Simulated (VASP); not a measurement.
An input for the unnamed code (written as the equivalent of a VASP run, and not itself run):

Unnamed-code input:
```yaml
crystal:
  lattice:
    - [0.0000000, 3.6889360, 3.6889360]
    - [3.6889360, 0.0000000, 3.6889360]
    - [3.6889360, 3.6889360, 0.0000000]
  atoms:
    - { symbol: Lu, position: [0.7500000, 0.7500000, 0.7500000] }
    - { symbol: Lu, position: [0.5000000, 0.5000000, 0.5000000] }
    - { symbol: Ir, position: [0.1250000, 0.6250000, 0.1250000] }
    - { symbol: Ir, position: [0.1250000, 0.1250000, 0.1250000] }
    - { symbol: Ir, position: [0.6250000, 0.1250000, 0.1250000] }
    - { symbol: Ir, position: [0.1250000, 0.1250000, 0.6250000] }
kpoints:
  mp_grid: { grid: [6, 6, 6] }
hamiltonian:
  xc: pbesol
  pseudopotentials: { kind: paw }
magnetization: { noncollinear: true, spin_orbit: true }
scf:
  occupations: { method: fermi_dirac, width: 0.136 }
  max_iter: 100
output: { forces: true, stress: true, eigenvalues: true }
```

**Question.** Translate this input to VASP (INCAR, KPOINTS, POSCAR, choice of POTCAR).

**Answer.** This is not unique; one that fits is 
File KPOINTS:
```
Automatic mesh
0
Gamma
6 6 6
0 0 0
```

### POSCAR
```
LuIr2
1
    0.0000000000     3.6889360000     3.6889360000
    3.6889360000     0.0000000000     3.6889360000
    3.6889360000     3.6889360000     0.0000000000
Lu Ir
2 4
Direct
  0.7500000000   0.7500000000   0.7500000000
  0.5000000000   0.5000000000   0.5000000000
  0.1250000000   0.6250000000   0.1250000000
  0.1250000000   0.1250000000   0.1250000000
  0.6250000000   0.1250000000   0.1250000000
  0.1250000000   0.1250000000   0.6250000000
```

### INCAR
```
SYSTEM = LuIr2
PREC = Accurate
ENCUT = 300
EDIFF = 1E-6
NELM = 100
ALGO = Normal
LREAL = .FALSE.
LASPH = .TRUE.
ISMEAR = -1
SIGMA = 0.136
GGA = PS
LMAXMIX = 6
LWAVE = .FALSE.
LCHARG = .FALSE.
ISIF = 2
LSORBIT = .TRUE.
LNONCOLLINEAR = .TRUE.
MAGMOM = 0.0 0.0 0.0 0.0 0.0 0.0 0.0 0.0 0.0 0.0 0.0 0.0 0.0 0.0 0.0 0.0 0.0 0.0
GGA_COMPAT = .FALSE.
LORBIT = 11
```

POTCAR, in this order: Lu_3 Ir (PBE.64 set). Program: vasp_ncl.

What does not carry over: each code has its own PAW files, so the cut-off isn't converted (ENCUT is set for VASP's; basis.ecutwfc is left out, and the unnamed code then takes the one that its files recommend); the unnamed code stops its SCF on the density residual and VASP on the energy change (EDIFF).

The structure comes from a computed database's LuIr2 entry (Fd-3m); how it stands against other phases isn't given here. The cell was not relaxed at this level. The run is one of a series of settings (GGA_COMPAT = .FALSE., LNONCOLLINEAR = .TRUE., LSORBIT = .TRUE., MAGMOM = 0.0 0.0 0.0 0.0 0.0 0.0 0.0 0.0 0.0 0.0 0.0 0.0 0.0 0.0 0.0 0.0 0.0 0.0, program vasp_ncl against the base run), some of them coarse on purpose.
